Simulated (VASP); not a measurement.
A convergence study with VASP on WSe2 (2H layered): one setting is varied, all else stays as given below, so the limit is that of these other settings. Each run relaxes cell and ions from the cell shown. The basis is that of the starting cell, so low cut-offs carry a Pulay error.

```xyz
6
Lattice="1.6400 -2.8406 0.0000 1.6400 2.8406 0.0000 0.0000 0.0000 12.9600" Properties=species:S:1:pos:R:3 pbc="T T T"
W      1.6400     0.9469     3.2400
W      1.6400    -0.9469     9.7200
Se     1.6400     0.9469    11.3918
Se     1.6400    -0.9469     4.9118
Se     1.6400    -0.9469     1.5682
Se     1.6400     0.9469     8.0482
```

These are PBEsol GGA, VASP's PBE PAW potentials (set 64) (plane waves; VASP) values and carry that method's errors. The tightest run used: 700 eV cut-off, 7×7×2 Γ-centred mesh, Gaussian smearing of 0.050 eV, potentials W_sv Se.

Task: The settings run are ENCUT = 150; ENCUT = 200; ENCUT = 250; ENCUT = 300; ENCUT = 350; ENCUT = 400; ENCUT = 450; ENCUT = 500; ENCUT = 550; ENCUT = 600; ENCUT = 650; ENCUT = 700. From which on does the relaxed volume stay within 0.1 Å³/atom of the tightest run?

Result: From ENCUT = 400 on: it is off by 0.090 there and by no more than 0.1 in any finer run, while ENCUT = 350 is off by 0.153.
```json
[
 {"setting": "ENCUT = 150", "relaxed volume (Å³/atom)": "16.911", "E (eV/atom)": "-8.0761", "plane waves": "523", "difference judged (Å³/atom)": "3.587"},
 {"setting": "ENCUT = 200", "relaxed volume (Å³/atom)": "19.258", "E (eV/atom)": "-7.7576", "plane waves": "792", "difference judged (Å³/atom)": "1.241"},
 {"setting": "ENCUT = 250", "relaxed volume (Å³/atom)": "20.140", "E (eV/atom)": "-7.7573", "plane waves": "1114", "difference judged (Å³/atom)": "0.359"},
 {"setting": "ENCUT = 300", "relaxed volume (Å³/atom)": "20.252", "E (eV/atom)": "-7.7575", "plane waves": "1444", "difference judged (Å³/atom)": "0.247"},
 {"setting": "ENCUT = 350", "relaxed volume (Å³/atom)": "20.346", "E (eV/atom)": "-7.7576", "plane waves": "1823", "difference judged (Å³/atom)": "0.153"},
 {"setting": "ENCUT = 400", "relaxed volume (Å³/atom)": "20.409", "E (eV/atom)": "-7.7583", "plane waves": "2263", "difference judged (Å³/atom)": "0.090"},
 {"setting": "ENCUT = 450", "relaxed volume (Å³/atom)": "20.431", "E (eV/atom)": "-7.7586", "plane waves": "2630", "difference judged (Å³/atom)": "0.068"},
 {"setting": "ENCUT = 500", "relaxed volume (Å³/atom)": "20.468", "E (eV/atom)": "-7.7587", "plane waves": "3094", "difference judged (Å³/atom)": "0.031"},
 {"setting": "ENCUT = 550", "relaxed volume (Å³/atom)": "20.453", "E (eV/atom)": "-7.7588", "plane waves": "3578", "difference judged (Å³/atom)": "0.045"},
 {"setting": "ENCUT = 600", "relaxed volume (Å³/atom)": "20.498", "E (eV/atom)": "-7.7589", "plane waves": "4072", "difference judged (Å³/atom)": "0.001"},
 {"setting": "ENCUT = 650", "relaxed volume (Å³/atom)": "20.467", "E (eV/atom)": "-7.7589", "plane waves": "4574", "difference judged (Å³/atom)": "0.032"},
 {"setting": "ENCUT = 700", "relaxed volume (Å³/atom)": "20.499", "E (eV/atom)": "-7.7589", "plane waves": "5106", "difference judged (Å³/atom)": "0.000"}
]
```

The compound is WSe2 in the 2H layered structure.
